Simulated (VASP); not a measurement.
# LaC2 in VASP: further runs

LaC2 is run at these levels: PBEsol; tasks: single point.

Program: VASP 6.6.1. These are calculated values, not measurements. Logs are shortened: lines on timing, memory, paths and dates and some standing lists are left out, and cuts for length are marked.

### 1 The cell of the first run

It takes space group I4/mmm (No. 139, tetragonal). Conventional cell: a = 3.861 Å, b = 3.861 Å, c = 6.499 Å, α = 90.00°, β = 90.00°, γ = 90.00°. Within 3.4 Å of La (site symmetry 4/mmm) lie 10 C at 2.60 to 2.81 Å. C (site symmetry 4mm) has 1 C at 1.29 Å within 1.7 Å.

### 2 Single point, PBEsol (16.15 Å³/atom)

File INCAR:

```
SYSTEM = LaC2
ALGO     = Normal         ! electronic algorithm
EDIFF    = 1E-6           ! SCF threshold, eV
ENCUT    = 1300           ! plane-wave cutoff, eV
GGA      = PS             ! functional
GGA_COMPAT= .FALSE.      
ISIF     = 2              ! what is computed and relaxed
ISMEAR   = 0              ! smearing method
LASPH    = .TRUE.         ! aspherical terms in the spheres
LCHARG   = .FALSE.        ! write CHGCAR
LMAXMIX  = 6              ! l up to which the mixer works
LREAL    = .FALSE.        ! projectors in reciprocal space
LWAVE    = .FALSE.        ! write WAVECAR
NBANDS   = 16             ! bands
NELM     = 200            ! most SCF steps
PREC     = Accurate       ! precision mode
SIGMA    = 0.05           ! smearing width, eV
```

File KPOINTS:

```
k-points
0
G
  12 12 12
  0 0 0
```

File POSCAR:

```
LaC2
1.0
   -1.9304466781      1.9304466781      3.2492802556
    1.9304466781     -1.9304466781      3.2492802556
    1.9304466781      1.9304466781     -3.2492802556
La C
1 2
Direct
    0.0000000000      0.0000000000      0.0000000000
    0.4004542241      0.4004542241      0.0000000000
    0.5995457759      0.5995457759      0.0000000000
```

Potentials or basis: VASP PAW PBE potentials, release 64 (La, C_h).

Run with:

```sh
cat potpaw_PBE.64/La/POTCAR potpaw_PBE.64/C_h/POTCAR > POTCAR
mpirun -np 1 vasp_std > vasp.out
```

OUTCAR:

```text
SYSTEM = LaC2
   EDIFF = 1E-6
   ENCUT = 1300
   GGA = PS
   ISIF = 2
   ISMEAR = 0
   LASPH = .TRUE.
   LREAL = .FALSE.
   NELM = 200
   PREC = Accurate

 ion  position               nearest neighbor table
   1  0.000  0.000  0.000-   2 2.60   3 2.60
   2  0.400  0.400  0.000-   3 1.29   1 2.60
   3  0.600  0.600  0.000-   2 1.29   1 2.60

  LATTYP: Found a body centered tetragonal cell.
 ALAT       =     3.8608933562
 C/A-ratio  =     1.6831753461

  Lattice vectors:

 A1 = (  -1.9304466781,   1.9304466781,   3.2492802556)
 A2 = (   1.9304466781,  -1.9304466781,   3.2492802556)
 A3 = (   1.9304466781,   1.9304466781,  -3.2492802556)

Analysis of symmetry for initial positions (statically):
=====================================================================
 Subroutine PRICEL returns:
 Original cell was already a primitive cell.

 Routine SETGRP: Setting up the symmetry group for a
 body centered tetragonal supercell.

 Subroutine GETGRP returns: Found 16 space group operations
 (whereof 16 operations were pure point group operations)
 out of a pool of 16 trial point group operations.

The static configuration has the point symmetry D_4h.

Analysis of symmetry for dynamics (positions and initial velocities):
=====================================================================
 Subroutine PRICEL returns:
 Original cell was already a primitive cell.

 Routine SETGRP: Setting up the symmetry group for a
 body centered tetragonal supercell.

 Subroutine GETGRP returns: Found 16 space group operations
 (whereof 16 operations were pure point group operations)
 out of a pool of 16 trial point group operations.

The dynamic configuration has the point symmetry D_4h.

 Subroutine INISYM returns: Found 16 space group operations
 (whereof 16 operations are pure point group operations),
 and found     1 'primitive' translations

----------------------------------------------------------------------------------------

                                     Primitive cell

  volume of cell :      48.4354

  direct lattice vectors                    reciprocal lattice vectors
    -1.930446678  1.930446678  3.249280256     0.000000000  0.259007413  0.153880232
     1.930446678 -1.930446678  3.249280256     0.259007413  0.000000000  0.153880232
     1.930446678  1.930446678 -3.249280256     0.259007413  0.259007413  0.000000000

  length of vectors
     4.243945209  4.243945209  4.243945209     0.301270586  0.301270586  0.366291796

  position of ions in fractional coordinates (direct lattice)
     0.000000000  0.000000000  0.000000000
     0.400454224  0.400454224  0.000000000
     0.599545776  0.599545776  0.000000000

  ion indices of the primitive-cell ions
   primitive index   ion index
                 1           1
                 2           2
                 3           3

----------------------------------------------------------------------------------------

 KPOINTS: k-points

Automatic generation of k-mesh.
 Grid dimensions read from file:
 generate k-points for:   12   12   12

 Generating k-lattice:

  Cartesian coordinates                     Fractional coordinates (reciprocal lattice)
     0.000000000  0.021583951  0.012823353     0.083333333  0.000000000  0.000000000
     0.021583951  0.000000000  0.012823353     0.000000000  0.083333333  0.000000000
     0.021583951  0.021583951  0.000000000     0.000000000  0.000000000  0.083333333

  Length of vectors
     0.025105882  0.025105882  0.030524316

  Shift w.r.t. Gamma in fractional coordinates (k-lattice)
     0.000000000  0.000000000  0.000000000

 Subroutine IBZKPT returns following result:
 ===========================================

 Found    163 irreducible k-points:

 Following reciprocal coordinates:
            Coordinates               Weight
  0.000000  0.000000  0.000000      1.000000
  0.083333  0.000000  0.000000      8.000000
  0.166667  0.000000  0.000000      8.000000
  0.250000  0.000000 -0.000000      8.000000
  0.333333 -0.000000  0.000000      8.000000
  0.416667  0.000000 -0.000000      8.000000
[... 16 lines left out ...]
  0.500000  0.166667  0.000000     16.000000
 -0.416667  0.166667  0.000000     16.000000
 [... further k-points ...]
   k-points           NKPTS =    163   k-points in BZ     NKDIM =    163   number of bands    NBANDS=     16
   number of dos      NEDOS =    301   number of ions     NIONS =      3
   total plane-waves  NPLWV = 125000
   dimension x,y,z NGX =    50 NGY =   50 NGZ =   50
   dimension x,y,z NGXF=   100 NGYF=  100 NGZF=  100
   ions per type =               1   2
   NGX,Y,Z   is equivalent  to a cutoff of  19.59, 19.59, 19.59 a.u.
   NGXF,Y,Z  is equivalent  to a cutoff of  39.17, 39.17, 39.17 a.u.
 SYSTEM =  LaC2
   PREC   = accura    normal or accurate (medium, high low for compatibility)
   ISTART =      0    job   : 0-new  1-cont  2-samecut
   ICHARG =      2    charge: 1-file 2-atom 10-const
   ISPIN  =      1    spin polarized calculation?
   LNONCOLLINEAR =      F non collinear calculations
   LSORBIT =      F    spin-orbit coupling
   LASPH  =      T    aspherical Exc in radial PAW
   ENCUT  = 1300.0 eV  95.55 Ry    9.77 a.u.  12.48 12.48 12.48*2*pi/ulx,y,z
   NELM   =    200;   NELMIN=  2; NELMDL= -5     # of ELM steps
   EDIFF  = 0.1E-05   stopping-criterion for ELM
   LREAL  =      F    real-space projection
   EDIFFG = 0.1E-04   stopping-criterion for IOM
   NSW    =      0    number of steps for IOM
   IBRION =     -1    ionic relax: 0-MD 1-quasi-New 2-CG
   NFREE  =      0    steps in history (QN), initial steepest desc. (CG)
   ISIF   =      2    stress and relaxation
   ISYM   =      2    0-nonsym 1-usesym 2-fastsym
   POTIM  = 0.5000    time-step for ionic-motion
   TEBEG  =    0.0;   TEEND  =   0.0 temperature during run
   PSTRESS=    0.0 pullay stress
   NELECT =      19.0000    total number of electrons
   NUPDOWN=      -1.0000    fix difference up-down
   EMIN   =  10.00;   EMAX   =-10.00  energy-range for DOS
   EFERMI =   0.00;   METHOD = LEGACY
   ISMEAR =     0;   SIGMA  =   0.05  broadening in eV -4-tet -1-fermi 0-gaus
   EFERMI_NEDOS =   21; number of points for ismear=-14 and -15
   IALGO  =     38    algorithm
   IMIX   =      4    mixing-type and parameters
     AMIX     =   0.40;   BMIX     =  1.00
     AMIX_MAG =   1.60;   BMIX_MAG =  1.00
  volume/ion in A,a.u.               =      16.15       108.95
  Fermi-wavevector in a.u.,A,eV,Ry     =   1.198409  2.264665 19.540475  1.436184
  Thomas-Fermi vector in A             =   2.334299
   LORBIT       =      0    0 simple, 1 ext, 2 COOP (PROOUT), +10 PAW based schemes
   GGA     = PS    functional components
   LHFCALC =     F    Hartree Fock is set to
   AEXX    =    0.0000 exact exchange contribution
   IVDW    =     0    specifies the selected vdW correction
   LEPSILON=     F    determine dielectric tensor
   LRPA    =     F    only Hartree local field effects (RPA)
 non-spin polarized calculation
 Gauss-broadening in eV      SIGMA  =   0.05
  energy-cutoff  :     1300.00
  volume of cell :       48.44
 maximum number of plane-waves:      5207
 NGX is ok and might be reduce to    50
   NGX = 25   NGY = 25   NGZ = 25

 number of electron      19.0000000 magnetization

 Free energy of the ion-electron system (eV)
  ---------------------------------------------------
  ext. energy  EPLUGINS =         0.00000000
  ---------------------------------------------------
  free energy    TOTEN  =       -25.04694405 eV

  energy without entropy =      -25.04525130  energy(sigma->0) =      -25.04609768

 E-fermi :   7.8624     XC(G=0): -10.6587

 val. band max:        7.8618591082   @ k =   0.2500   0.2500   0.1667
 cond. band min:       7.8683374046   @ k =  -0.3333   0.5000   0.3333
 fundamental gap:      0.0064782964
 Fermi energy:         7.8624081958

 k-point     1 :       0.0000    0.0000    0.0000
  band No.  band energies     occupation
      1     -24.3212      2.00000
      2      -7.8437      2.00000
      3      -7.8437      2.00000
      4      -7.7125      2.00000
      5      -6.8365      2.00000
      6       3.0237      2.00000
[... 8 lines left out ...]
     15      10.9065      0.00000
     16      10.9079      0.00000

 k-point     2 :       0.0833    0.0000    0.0000
  band No.  band energies     occupation
      1     -24.3146      2.00000
      2      -8.0798      2.00000
      3      -7.8401      2.00000
      4      -7.7360      2.00000
      5      -6.5952      2.00000
      6       2.5723      2.00000
[... 8 lines left out ...]
     15      10.8482      0.00000
     16      10.8913      0.00000

 k-point     3 :       0.1667    0.0000    0.0000
  band No.  band energies     occupation
      1     -24.2964      2.00000
      2      -8.5144      2.00000
      3      -7.8298      2.00000
      4      -7.7756      2.00000
      5      -6.1698      2.00000
      6       2.1527      2.00000
[... 8 lines left out ...]
     15      10.8580      0.00000
     16      10.8736      0.00000

 k-point     4 :       0.2500    0.0000   -0.0000
  band No.  band energies     occupation
      1     -24.2714      2.00000
      2      -8.9315      2.00000
      3      -7.8262      2.00000
      4      -7.8156      2.00000
      5      -5.7662      2.00000
      6       1.7815      2.00000
[... 8 lines left out ...]
     15      10.8745      0.00000
     16      10.8867      0.00000
[... 324 lines left out ...]
 k-point    22 :       0.4167    0.1667   -0.0000
  band No.  band energies     occupation
      1     -24.2088      2.00000
      2      -9.3319      2.00000
      3      -8.0463      2.00000
      4      -7.9404      2.00000
      5      -5.5276      2.00000
      6       1.4479      2.00000
[... 8 lines left out ...]
     15      10.8230      0.00000
     16      10.9065      0.00000

 k-point    23 :       0.5000    0.1667    0.0000
  band No.  band energies     occupation
      1     -24.2071      2.00000
      2      -9.3658      2.00000
      3      -7.9995      2.00000
      4      -7.9487      2.00000
      5      -5.5289      2.00000
      6       1.5760      2.00000
[... 8 lines left out ...]
     15      10.8206      0.00000
     16      10.9244      0.00000

 k-point    24 :      -0.4167    0.1667    0.0000
  band No.  band energies     occupation
      1     -24.2175      2.00000
      2      -9.2842      2.00000
      3      -7.9893      2.00000
      4      -7.9165      2.00000
      5      -5.5689      2.00000
      6       1.8022      2.00000
[... 8 lines left out ...]
     15      10.8013      0.00000
     16      10.9475      0.00000

 [... further k-points ...]
[... 5 lines left out ...]
  --------------------------------------------------------------------------------------
  -------------------------------------------------------------------------------------
  Total        0.6301114      0.6301114      0.6816819      0.0000000      0.0000000      0.0000000
  in kB       20.8432352     20.8432352     22.5491196      0.0000000      0.0000000      0.0000000
  external PRESSURE =      21.4118634 kB  Pullay stress =       0.0000000 kB

 VOLUME and BASIS-vectors are now :
 -----------------------------------------------------------------------------
  energy-cutoff  :     1300.00
  volume of cell :       48.44
      direct lattice vectors                 reciprocal lattice vectors
    -1.930446678  1.930446678  3.249280256     0.000000000  0.259007413  0.153880232
     1.930446678 -1.930446678  3.249280256     0.259007413  0.000000000  0.153880232
     1.930446678  1.930446678 -3.249280256     0.259007413  0.259007413  0.000000000

 POSITION                                       TOTAL-FORCE (eV/Angst)
 -----------------------------------------------------------------------------------
      0.00000      0.00000      0.00000        -0.000000     -0.000000     -0.000000
      0.00000      0.00000      2.60238         0.000000      0.000000     -0.046347
      0.00000      0.00000      3.89618         0.000000      0.000000      0.046347
 -----------------------------------------------------------------------------------
    total drift:                                0.000000      0.000000     -0.000000

  FREE ENERGIE OF THE ION-ELECTRON SYSTEM (eV)
  ---------------------------------------------------
  free  energy   TOTEN  =       -25.0469440546 eV

  energy  without entropy=      -25.0452512977  energy(sigma->0) =      -25.04609768
```

Wall time 9.1 min (1 thread of Intel Xeon Platinum 8375C at 2.90GHz (Ice Lake), shared host); peak memory 0.82 GiB.

What came out:

- Free energy: -25.0469 eV
- Pressure: 2.1 GPa
- Largest force: 0.046 eV/Å
- Band gap on the k mesh: zero (an odd number of electrons rules out a gap without spin polarisation)

Forces in eV/Å, atoms in the order of the input:
```
La   0.000  0.000  0.000
C    0.000  0.000 -0.046
C    0.000  0.000  0.046
```

Caveat: the PAW data sets were made with another functional, which shifts forces and pressure a little; spin-orbit coupling is left out, which moves the levels of the heavy elements; an odd number of electrons without spin polarisation forces a metal; a magnetic or distorted state may lie lower.

(Continued in part 2 of 2.)
